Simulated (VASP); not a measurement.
# HoN (F-43m) in VASP: notebook, part 2 of 2

VASP 6.6.1.

## Step 3: Single point, PBE+U, collinear spin, ferromagnetic start

Input file INCAR:

```
SYSTEM = HoN
ALGO = Normal
EDIFF = 1E-6
ENCUT = 600
GGA = PE
GGA_COMPAT = .False.
ISIF = 2
ISMEAR = 0
ISPIN = 2
LASPH = .True.
LCHARG = .False.
LDAU = .True.
LDAUJ = 0 0
LDAUL = 3 -1
LDAUPRINT = 1
LDAUTYPE = 2
LDAUU = 3 0
LMAXMIX = 6
LORBIT = 11
LREAL = .False.
LWAVE = .False.
MAGMOM = 4.33 0
NBANDS = 24
NELM = 200
PREC = Accurate
SIGMA = 0.05
```

Input file KPOINTS:

```
k-points
0
Gamma
  6 6 6
  0 0 0
```

Input file POSCAR:

```
HoN
1.0
    0.0000000000      2.6889056200      2.6889056200
    2.6889056200      0.0000000000      2.6889056200
    2.6889056200      2.6889056200      0.0000000000
Ho N
1 1
Direct
    0.0000000000      0.0000000000      0.0000000000
    0.2500000000      0.2500000000      0.2500000000
```

Potentials or basis: VASP PAW PBE potentials, release 64 (Ho, N).

Started as:

```bash
$ cat potpaw_PBE.64/Ho/POTCAR potpaw_PBE.64/N/POTCAR > POTCAR
$ mpirun -np 1 vasp_std > vasp.out
```

OUTCAR:

```text
SYSTEM = HoN
   EDIFF = 1E-6
   ENCUT = 600
   GGA = PE
   ISIF = 2
   ISMEAR = 0
   ISPIN = 2
   LASPH = .True.
   LORBIT = 11
   LREAL = .False.
   NELM = 200
   PREC = Accurate

 ion  position               nearest neighbor table
   1  0.000  0.000  0.000-   2 2.33   2 2.33   2 2.33   2 2.33
   2  0.250  0.250  0.250-   1 2.33   1 2.33   1 2.33   1 2.33

  LATTYP: Found a face centered cubic cell.
 ALAT       =     5.3778112400

  Lattice vectors:

 A1 = (   0.0000000000,   2.6889056200,   2.6889056200)
 A2 = (   2.6889056200,   0.0000000000,   2.6889056200)
 A3 = (   2.6889056200,   2.6889056200,   0.0000000000)

Analysis of symmetry for initial positions (statically):
=====================================================================
 Subroutine PRICEL returns:
 Original cell was already a primitive cell.

 Routine SETGRP: Setting up the symmetry group for a
 face centered cubic supercell.

 Subroutine GETGRP returns: Found 24 space group operations
 (whereof 24 operations were pure point group operations)
 out of a pool of 48 trial point group operations.

The static configuration has the point symmetry T_d .

Analysis of symmetry for dynamics (positions and initial velocities):
=====================================================================
 Subroutine PRICEL returns:
 Original cell was already a primitive cell.

 Routine SETGRP: Setting up the symmetry group for a
 face centered cubic supercell.

 Subroutine GETGRP returns: Found 24 space group operations
 (whereof 24 operations were pure point group operations)
 out of a pool of 48 trial point group operations.

The dynamic configuration has the point symmetry T_d .

Analysis of structural, dynamic, and magnetic symmetry:
=====================================================================
 Subroutine PRICEL returns:
 Original cell was already a primitive cell.

 Routine SETGRP: Setting up the symmetry group for a
 face centered cubic supercell.

 Subroutine GETGRP returns: Found 24 space group operations
 (whereof 24 operations were pure point group operations)
 out of a pool of 48 trial point group operations.

The overall configuration has the point symmetry T_d .

 Subroutine INISYM returns: Found 24 space group operations
 (whereof 24 operations are pure point group operations),
 and found     1 'primitive' translations
[... 157 lines left out ...]
  o =  0.0146  v =  0.0000  0.0000  0.0000  0.0000  0.0000  0.0000  0.0000  0.0000  1.0000  0.0000 -0.0000 -0.0000  0.0000  0.0000      0.0000  0.0000  0.0000  0.0000  0.0000  0.0000  0.0000  0.0000  0.0000  0.0000  0.0000  0.0000  0.0000  0.0000
  o =  0.9920  v =  0.0000  0.0000  0.0000  0.0000  0.0000  0.0000  0.0000 -0.0000 -0.0000  0.0000 -0.0000  0.0007  1.0000  0.0005      0.0000  0.0000  0.0000  0.0000  0.0000  0.0000  0.0000  0.0000  0.0000  0.0000  0.0000  0.0000  0.0000  0.0000
  o =  0.9920  v =  0.0000  0.0000  0.0000  0.0000  0.0000  0.0000  0.0000  0.6124 -0.0000 -0.7906 -0.0000 -0.0000  0.0000  0.0000      0.0000  0.0000  0.0000  0.0000  0.0000  0.0000  0.0000  0.0000  0.0000  0.0000  0.0000  0.0000  0.0000  0.0000
  o =  0.9920  v =  0.0000  0.0000  0.0000  0.0000  0.0000  0.0000  0.0000 -0.0000 -0.0000 -0.0000 -0.0000 -0.7906  0.0009 -0.6124      0.0000  0.0000  0.0000  0.0000  0.0000  0.0000  0.0000  0.0000  0.0000  0.0000  0.0000  0.0000  0.0000  0.0000
  o =  0.9934  v =  0.0000  1.0000 -0.0000 -0.0000 -0.0000 -0.0000  0.0000  0.0000  0.0000  0.0000  0.0000  0.0000  0.0000  0.0000      0.0000  0.0000  0.0000  0.0000  0.0000  0.0000  0.0000  0.0000  0.0000  0.0000  0.0000  0.0000  0.0000  0.0000
  o =  0.9947  v =  0.0000  0.0000 -0.0000  0.0000  0.0004  1.0000  0.0003  0.0000  0.0000  0.0000  0.0000  0.0000  0.0000  0.0000      0.0000  0.0000  0.0000  0.0000  0.0000  0.0000  0.0000  0.0000  0.0000  0.0000  0.0000  0.0000  0.0000  0.0000
  o =  0.9947  v =  0.0000  0.0000 -0.0000  0.0000  0.7906 -0.0005  0.6124  0.0000  0.0000  0.0000  0.0000  0.0000  0.0000  0.0000      0.0000  0.0000  0.0000  0.0000  0.0000  0.0000  0.0000  0.0000  0.0000  0.0000  0.0000  0.0000  0.0000  0.0000
  o =  0.9947  v = -0.6124  0.0000  0.7906 -0.0000 -0.0000  0.0000  0.0000  0.0000  0.0000  0.0000  0.0000  0.0000  0.0000  0.0000      0.0000  0.0000  0.0000  0.0000  0.0000  0.0000  0.0000  0.0000  0.0000  0.0000  0.0000  0.0000  0.0000  0.0000
  o =  0.9948  v = -0.7906 -0.0000 -0.6124  0.0000  0.0000 -0.0000 -0.0000  0.0000  0.0000  0.0000  0.0000  0.0000  0.0000  0.0000      0.0000  0.0000  0.0000  0.0000  0.0000  0.0000  0.0000  0.0000  0.0000  0.0000  0.0000  0.0000  0.0000  0.0000
  o =  0.9948  v =  0.0000 -0.0000 -0.0000 -0.0086 -0.6123  0.0000  0.7905  0.0000  0.0000  0.0000  0.0000  0.0000  0.0000  0.0000      0.0000  0.0000  0.0000  0.0000  0.0000  0.0000  0.0000  0.0000  0.0000  0.0000  0.0000  0.0000  0.0000  0.0000
  o =  0.9948  v =  0.0000  0.0000  0.0000  1.0000 -0.0053 -0.0000  0.0068  0.0000  0.0000  0.0000  0.0000  0.0000  0.0000  0.0000      0.0000  0.0000  0.0000  0.0000  0.0000  0.0000  0.0000  0.0000  0.0000  0.0000  0.0000  0.0000  0.0000  0.0000

 number of electron      26.0000003 magnetization       3.9999136

 Free energy of the ion-electron system (eV)
  ---------------------------------------------------
  ext. energy  EPLUGINS =         0.00000000
  ---------------------------------------------------
  free energy    TOTEN  =       -16.99342276 eV

  energy without entropy =      -16.99342276  energy(sigma->0) =      -16.99342276

 E-fermi :   1.6640     XC(G=0): -10.1243

 val. band max:        1.4483454973   @ k =  -0.3333   0.5000   0.1667
 cond. band min:       2.4743849642   @ k =   0.0000   0.0000   0.0000
 fundamental gap:      1.0260394669
 Fermi energy:         1.6640360514

 spin component 1

 k-point     1 :       0.0000    0.0000    0.0000
  band No.  band energies     occupation
      1     -46.3373      1.00000
      2     -20.9037      1.00000
      3     -20.9037      1.00000
      4     -20.9037      1.00000
      5     -10.6149      1.00000
      6      -3.9161      1.00000
[... 421 lines left out ...]
     23      14.0859      0.00000
     24      14.7931      0.00000
 Fermi energy:         1.6640360514

 spin component 2

 k-point     1 :       0.0000    0.0000    0.0000
  band No.  band energies     occupation
      1     -44.5495      1.00000
      2     -19.6288      1.00000
      3     -19.6288      1.00000
      4     -19.6288      1.00000
      5     -10.5784      1.00000
      6      -0.8502      1.00000
[... 421 lines left out ...]
     23      14.5294      0.00000
     24      15.2032      0.00000

------------------------ aborting loop because EDIFF is reached ----------------------------------------

  FORCE on cell =-STRESS in cart. coord.  units (eV):
  Direction    XX          YY          ZZ          XY          YZ          ZX
  --------------------------------------------------------------------------------------
  -------------------------------------------------------------------------------------
  Total       -1.6084436     -1.6084436     -1.6084436      0.0000000      0.0000000      0.0000000
  in kB      -66.2765271    -66.2765271    -66.2765271      0.0000000      0.0000000      0.0000000
  external PRESSURE =     -66.2765271 kB  Pullay stress =       0.0000000 kB

 VOLUME and BASIS-vectors are now :
 -----------------------------------------------------------------------------
  energy-cutoff  :      600.00
  volume of cell :       38.88
      direct lattice vectors                 reciprocal lattice vectors
     0.000000000  2.688905620  2.688905620    -0.185949256  0.185949256  0.185949256
     2.688905620  0.000000000  2.688905620     0.185949256 -0.185949256  0.185949256
     2.688905620  2.688905620  0.000000000     0.185949256  0.185949256 -0.185949256

 POSITION                                       TOTAL-FORCE (eV/Angst)
 -----------------------------------------------------------------------------------
      0.00000      0.00000      0.00000        -0.000000     -0.000000     -0.000000
      1.34445      1.34445      1.34445         0.000000      0.000000      0.000000
 -----------------------------------------------------------------------------------
    total drift:                                0.000000      0.000000      0.000000

  FREE ENERGIE OF THE ION-ELECTRON SYSTEM (eV)
  ---------------------------------------------------
  free  energy   TOTEN  =       -16.9934227625 eV

  energy  without entropy=      -16.9934227624  energy(sigma->0) =      -16.99342276

 total charge

# of ion       s       p       d       f       tot
--------------------------------------------------
    1        2.084   5.760   0.583   9.981  18.408
    2        1.247   2.388   0.000   0.000   3.635
--------------------------------------------------
tot          3.331   8.148   0.583   9.981  22.043

 magnetization (x)

# of ion       s       p       d       f       tot
--------------------------------------------------
    1        0.006  -0.030   0.031   3.933   3.940
    2       -0.003  -0.031   0.000   0.000  -0.034
--------------------------------------------------
tot          0.002  -0.060   0.031   3.933   3.906
```

stdout:

```text
POSCAR found type information on POSCAR HoN
 POSCAR found :  2 types and       2 ions
 scaLAPACK will be used
 LDA part: xc-table for (Slater+PW92), standard interpolation
 POSCAR, INCAR and KPOINTS ok, starting setup
 FFT: planning ... GRIDC
 FFT: planning ... GRID_SOFT
 FFT: planning ... GRID
 WAVECAR not read
 entering main loop
```

It took 4.4 min on 1 thread of Intel Xeon (Emerald Rapids), shared host; peak memory 0.22 GiB.

What came out:

```
Free energy                                           : -16.9934 eV
Pressure                                              : -6.6 GPa
Band gap on the k mesh                                : 1.03 eV (least direct gap 1.66 eV)
Net moment                                            : 4.00 μB per cell
Site moments                                          : Ho +3.94; N -0.03 μB
Valence electrons inside the program's atomic spheres : Ho 18.41; N 3.63
```

Eigenvalues of the final occupation matrices:
| site | spin | trace | eigenvalues |
| --- | --- | --- | --- |
| site 1 f | 1 | 6.96 | 0.99 0.99 0.99 0.99 0.99 0.99 0.99 |
| site 1 f | 2 | 3.03 | 0.01 0.01 0.01 0.01 0.99 0.99 0.99 |

Caveat: the magnetic or orbital state may not be the lowest; the cell stands under tension; spin-orbit coupling is left out, which moves the levels of the heavy elements. A k mesh can miss the band edges.

## Step 4: Single point, PBE+U, collinear spin, ferromagnetic start

Input file INCAR:

```
PREC     = Accurate       # precision mode
ENCUT    = 600            # plane-wave cutoff, eV
EDIFF    = 1E-6           # SCF threshold, eV
ISMEAR   = 0              # smearing method
SIGMA    = 0.05           # smearing width, eV
LREAL    = False          # projectors in reciprocal space
LASPH    = True           # aspherical terms in the spheres
NELM     = 200            # most SCF steps
ALGO     = Normal         # electronic algorithm
ISIF     = 2              # what is computed and relaxed
LWAVE    = False          # write WAVECAR
LCHARG   = False          # write CHGCAR
ISPIN    = 2              # spin polarisation
MAGMOM   = 4.33 0         # initial moments
LORBIT   = 11             # projections on sites
LMAXMIX  = 6              # l up to which the mixer works
LDAU     = True           # DFT+U
LDAUTYPE = 2            
LDAUL    = 3 -1           # shell
LDAUU    = 3 0            # U, eV
LDAUJ    = 0 0          
LDAUPRINT= 1            
GGA      = PE             # functional
NBANDS   = 24             # bands
GGA_COMPAT= False
```

Input file KPOINTS:

```
regular mesh
0
Gamma
  6 6 6
```

POSCAR is that of step 3.

Started as:

```bash
$ cat potpaw_PBE.64/Ho/POTCAR potpaw_PBE.64/N/POTCAR > POTCAR
$ mpirun -np 1 vasp_std > vasp.out
```

Wall time 3.2 min (1 thread of Intel Xeon (Emerald Rapids), shared host); peak memory 0.22 GiB.

It converged, with:

```
Free energy                                           : -16.9934 eV
Pressure                                              : -6.6 GPa
Band gap on the k mesh                                : 1.03 eV (least direct gap 1.66 eV)
Net moment                                            : 4.00 μB per cell
Site moments                                          : Ho +3.94; N -0.03 μB
Valence electrons inside the program's atomic spheres : Ho 18.41; N 3.63
```

Levels at points of the mesh, in eV from the valence-band top:
Spin up:
| k point | band 11 | band 12 | band 13 | band 14 | band 15 | band 16 | band 17 | band 18 | band 19 | band 20 |
| --- | --- | --- | --- | --- | --- | --- | --- | --- | --- | --- |
| (0.00, 0.00, 0.00) | -4.25 | -4.25 | -1.53 | -1.53 | -1.53 | 1.55 | 5.19 | 5.19 | 8.35 | 8.35 |
| (0.50, 0.00, 0.00) | -4.32 | -4.25 | -1.82 | -1.07 | -1.07 | 4.10 | 5.47 | 5.47 | 6.14 | 7.57 |
| (0.50, 0.50, 0.00) | -4.32 | -4.31 | -2.68 | -0.12 | -0.12 | 2.02 | 4.79 | 6.72 | 7.26 | 7.26 |
Spin down:
```csv
k point,band 9,band 10,band 11,band 12,band 13,band 14
"(0.00, 0.00, 0.00)",-1.57,-1.57,-1.57,1.03,1.71,1.71
"(0.50, 0.00, 0.00)",-1.71,-1.00,-1.00,1.57,1.76,1.77
"(0.50, 0.50, 0.00)",-2.37,-0.01,-0.01,1.64,1.73,1.73
```

Eigenvalues of the final occupation matrices:
| site | spin | trace | eigenvalues |
| --- | --- | --- | --- |
| site 1 f | 1 | 6.96 | 0.99 0.99 0.99 0.99 0.99 0.99 0.99 |
| site 1 f | 2 | 3.03 | 0.01 0.01 0.01 0.01 0.99 0.99 0.99 |

Caveat: the magnetic or orbital state may not be the lowest; the cell stands under tension; spin-orbit coupling is left out, which moves the levels of the heavy elements. A k mesh can miss the band edges.
